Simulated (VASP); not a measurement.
All values below come from PBE GGA, VASP's PBE PAW potentials (set 64) (plane waves; VASP).

VASP input:

**KPOINTS**
```
Regular mesh
0
gamma
14 14 14
0 0 0
```

### POSCAR
```
Mg2Si
1
    0.0000000000     3.1799738354     3.1799738354
    3.1799738354    -0.0000000000     3.1799738354
    3.1799738354     3.1799738354     0.0000000000
Mg Si
2 1
Direct
  0.2500000000   0.2500000000   0.2500000000
  0.7500000000   0.7500000000   0.7500000000
  1.0000000000   0.0000000000   1.0000000000
```

**INCAR**
```
SYSTEM = Mg2Si
PREC = Accurate
ENCUT = 400
EDIFF = 1E-7
NELM = 100
ALGO = Normal
LREAL = .FALSE.
LASPH = .TRUE.
ISMEAR = 0
SIGMA = 0.01
GGA = PE
LWAVE = .FALSE.
LCHARG = .FALSE.
LOPTICS = .TRUE.
NBANDS = 24
NEDOS = 1001
CSHIFT = 0.1
```

POTCAR, in this order: Mg Si (PBE.64 set). Program: vasp_std.

What VASP printed:

**OSZICAR**
```
       N       E                     dE             d eps       ncg     rms          rms(c)
DAV:   1     0.432770545728E+01    0.43277E+01   -0.20898E+03  4992   0.195E+02
DAV:   2    -0.909941803490E+01   -0.13427E+02   -0.12901E+02  6216   0.451E+01
DAV:   3    -0.946809228965E+01   -0.36867E+00   -0.36681E+00  6488   0.529E+00
DAV:   4    -0.946992399222E+01   -0.18317E-02   -0.18316E-02  5800   0.442E-01
DAV:   5    -0.946994028748E+01   -0.16295E-04   -0.16295E-04  6536   0.411E-02    0.348E+00
DAV:   6    -0.898346201629E+01    0.48648E+00   -0.59830E-01  6128   0.153E+00    0.193E+00
DAV:   7    -0.891770598986E+01    0.65756E-01   -0.22914E-01  6368   0.102E+00    0.857E-01
DAV:   8    -0.891777962680E+01   -0.73637E-04   -0.11520E-02  5600   0.286E-01    0.250E-01
DAV:   9    -0.891769988335E+01    0.79743E-04   -0.15455E-04  6392   0.327E-02    0.159E-01
DAV:  10    -0.891774709068E+01   -0.47207E-04   -0.83970E-05  5736   0.229E-02    0.478E-02
DAV:  11    -0.891774569612E+01    0.13946E-05   -0.36431E-06  6280   0.525E-03    0.277E-02
DAV:  12    -0.891774539357E+01    0.30255E-06   -0.96389E-07  5912   0.213E-03    0.142E-02
DAV:  13    -0.891774511648E+01    0.27709E-06   -0.47461E-07  5904   0.168E-03    0.369E-03
DAV:  14    -0.891774511650E+01   -0.17735E-10   -0.96636E-09  4184   0.289E-04
   1 F= -.89177451E+01 E0= -.89177451E+01  d E =-.483289E-17
 imaginary and real dielectric function
```

**OUTCAR**
```
------------------------ aborting loop because EDIFF is reached ----------------------------------------
  FORCE on cell =-STRESS in cart. coord.  units (eV):
  Direction    XX          YY          ZZ          XY          YZ          ZX
  --------------------------------------------------------------------------------------
  Total        0.0028489      0.0028489      0.0028489     -0.0000000      0.0000000     -0.0000000
  in kB        0.0709718      0.0709718      0.0709718     -0.0000000      0.0000000     -0.0000000
  external PRESSURE =       0.0709718 kB  Pullay stress =       0.0000000 kB
  volume of cell :       64.31
      direct lattice vectors                 reciprocal lattice vectors
     0.000000000  3.179973835  3.179973835    -0.157233998  0.157233998  0.157233998
     3.179973835  0.000000000  3.179973835     0.157233998 -0.157233998  0.157233998
     3.179973835  3.179973835  0.000000000     0.157233998  0.157233998 -0.157233998
  FREE ENERGIE OF THE ION-ELECTRON SYSTEM (eV)
  ---------------------------------------------------
  free  energy   TOTEN  =        -8.9177451165 eV

  energy  without entropy=       -8.9177451165  energy(sigma->0) =       -8.91774512

 plasma frequency squared (from intraband transitions) (eV^2)
  --------------------------------------------------------------------------------------
       0.000      -0.000      -0.000
      -0.000       0.000       0.000
      -0.000       0.000       0.000

 plasma frequency squared (from interband transitions, int dw w eps(2)(w)) (eV^2)
  --------------------------------------------------------------------------------------
     158.656       0.000       0.000      -0.000       0.000      -0.000
       0.000       0.000     158.656       0.000      -0.000       0.000
       0.000       0.000      -0.000      -0.000     158.656       0.000
```
(Selected blocks of OUTCAR.)

The compound is Mg2Si in the antifluorite structure. It was relaxed first.
